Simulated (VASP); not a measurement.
All values below come from PBEsol GGA, VASP's PBE PAW potentials (set 64) (plane waves; VASP).

The input files of a VASP run:

### KPOINTS
```
Automatic mesh
0
Gamma
13 13 13
0 0 0
```

File POSCAR:
```
AlN
2.1887520
  0.0000000000   1.0000002226   1.0000002226
  1.0000002226   0.0000000000   1.0000002226
  1.0000002226   1.0000002226   0.0000000000
Al N
1 1
direct
  0.0000000000   0.0000000000   0.0000000000
  0.7500000000   0.7500000000   0.7500000000
```

### INCAR
```
SIGMA = 0.01   ! width (eV)
ISMEAR = 0   ! Gaussian
CSHIFT = 0.1
ENCUT = 520   ! plane-wave cut-off (eV)
SYSTEM = AlN
NBANDS = 24
LWAVE = .FALSE.
NELM = 100   ! most electronic steps
ALGO = Normal   ! blocked Davidson
GGA = PS   ! PBEsol
PREC = Accurate
LCHARG = .FALSE.
LASPH = .TRUE.   ! aspherical one-centre terms
EDIFF = 1E-7   ! SCF stop (eV)
NEDOS = 1001   ! DOS grid
LOPTICS = .TRUE.
LREAL = .FALSE.   ! projection in real space or not
```

POTCAR, in this order: Al N (PBE.64 set). Program: vasp_std.

Output of the run:

**OUTCAR**
```
 ion  position               nearest neighbor table
   1  0.000  0.000  0.000-   2 1.90   2 1.90   2 1.90   2 1.90
   2  0.750  0.750  0.750-   1 1.90   1 1.90   1 1.90   1 1.90
  LATTYP: Found a face centered cubic cell.
 ALAT       =     4.3775049746
 Subroutine PRICEL returns:
 Original cell was already a primitive cell.
 Subroutine GETGRP returns: Found 24 space group operations
The static configuration has the point symmetry T_d .
The dynamic configuration has the point symmetry T_d .
 Subroutine INISYM returns: Found 24 space group operations
 Subroutine IBZKPT returns following result:
 Found     84 irreducible k-points:

 Following reciprocal coordinates:
            Coordinates               Weight
  0.000000  0.000000  0.000000      1.000000
  0.076923  0.000000  0.000000      8.000000
  0.153846  0.000000  0.000000      8.000000
  0.230769  0.000000  0.000000      8.000000
  0.307692  0.000000  0.000000      8.000000
  0.384615  0.000000  0.000000      8.000000
  0.461538  0.000000  0.000000      8.000000
  0.076923  0.076923  0.000000      6.000000
  0.153846  0.076923  0.000000     24.000000
  0.230769  0.076923  0.000000     24.000000
  0.307692  0.076923  0.000000     24.000000
  0.384615  0.076923  0.000000     24.000000
  0.461538  0.076923  0.000000     24.000000
 -0.461538  0.076923  0.000000     24.000000
 -0.384615  0.076923  0.000000     24.000000
 -0.307692  0.076923  0.000000     24.000000
 -0.230769  0.076923  0.000000     24.000000
 -0.153846  0.076923  0.000000     24.000000
 -0.076923  0.076923  0.000000     12.000000
  0.153846  0.153846  0.000000      6.000000
  0.230769  0.153846  0.000000     24.000000
  0.307692  0.153846  0.000000     24.000000
  0.384615  0.153846  0.000000     24.000000
  0.461538  0.153846  0.000000     24.000000
...
```

**OSZICAR**
```
       N       E                     dE             d eps       ncg     rms          rms(c)
DAV:   1     0.155043408405E+02    0.15504E+02   -0.32158E+03  4056   0.279E+02
DAV:   2    -0.170931678859E+02   -0.32598E+02   -0.31496E+02  5280   0.922E+01
DAV:   3    -0.178283771510E+02   -0.73521E+00   -0.73327E+00  5216   0.114E+01
DAV:   4    -0.178311305894E+02   -0.27534E-02   -0.27533E-02  5000   0.771E-01
DAV:   5    -0.178311499902E+02   -0.19401E-04   -0.19401E-04  5376   0.565E-02    0.826E+00
DAV:   6    -0.156494087403E+02    0.21817E+01   -0.80780E+00  5064   0.745E+00    0.270E+00
DAV:   7    -0.156306939060E+02    0.18715E-01   -0.16269E-01  5312   0.175E+00    0.207E+00
DAV:   8    -0.156132980395E+02    0.17396E-01   -0.25064E-02  5336   0.761E-01    0.714E-01
DAV:   9    -0.156113901728E+02    0.19079E-02   -0.32839E-03  5016   0.214E-01    0.254E-01
DAV:  10    -0.156113800980E+02    0.10075E-04   -0.24242E-04  5224   0.661E-02    0.327E-02
DAV:  11    -0.156113834169E+02   -0.33190E-05   -0.72707E-06  5552   0.934E-03    0.147E-02
DAV:  12    -0.156113832634E+02    0.15356E-06   -0.27144E-07  5192   0.313E-03    0.330E-03
DAV:  13    -0.156113832120E+02    0.51368E-07   -0.59954E-08  3568   0.927E-04
   1 F= -.15611383E+02 E0= -.15611383E+02  d E =-.230974E-32
 imaginary and real dielectric function
```

### OUTCAR
```
------------------------ aborting loop because EDIFF is reached ----------------------------------------
  FORCE on cell =-STRESS in cart. coord.  units (eV):
  Direction    XX          YY          ZZ          XY          YZ          ZX
  --------------------------------------------------------------------------------------
  Total        0.0003508      0.0003508      0.0003508      0.0000000      0.0000000      0.0000000
  in kB        0.0267983      0.0267983      0.0267983      0.0000000      0.0000000      0.0000000
  external PRESSURE =       0.0267983 kB  Pullay stress =       0.0000000 kB
  volume of cell :       20.97
      direct lattice vectors                 reciprocal lattice vectors
     0.000000000  2.188752487  2.188752487    -0.228440631  0.228440631  0.228440631
     2.188752487  0.000000000  2.188752487     0.228440631 -0.228440631  0.228440631
     2.188752487  2.188752487  0.000000000     0.228440631  0.228440631 -0.228440631
  FREE ENERGIE OF THE ION-ELECTRON SYSTEM (eV)
  ---------------------------------------------------
  free  energy   TOTEN  =       -15.6113832120 eV

  energy  without entropy=      -15.6113832120  energy(sigma->0) =      -15.61138321

 plasma frequency squared (from intraband transitions) (eV^2)
  --------------------------------------------------------------------------------------
       0.000       0.000       0.000
       0.000       0.000      -0.000
       0.000      -0.000       0.000

 plasma frequency squared (from interband transitions, int dw w eps(2)(w)) (eV^2)
  --------------------------------------------------------------------------------------
     442.982       0.000       0.000      -0.000      -0.000      -0.000
       0.000       0.000     442.982       0.000      -0.000      -0.000
      -0.000       0.000      -0.000       0.000     442.982       0.000
```
(Selected blocks of OUTCAR.)

The structure comes from a computed database's AlN entry (F-43m); how it stands against other phases isn't given here. It was relaxed first.
